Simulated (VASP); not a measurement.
Level of theory: PBEsol GGA, VASP's PBE PAW potentials (set 64) (plane waves; VASP).

Gaps are without spin-orbit coupling.

- volume per atom = 12.62 Å^3/atom
- band gap (over mesh and band path) = 2.53 eV
- smallest direct gap (over mesh and band path) = 3.44 eV

### Question
Which relaxed crystal gives these values?
(A) LiMgBN2, I-4m2 (119)
(B) SrTe, Fm-3m (225)
(C) CdS, F-43m (216)
(D) SiO2, P4_2/mnm (136)

### Answer
A, LiMgBN2, I-4m2 (119)
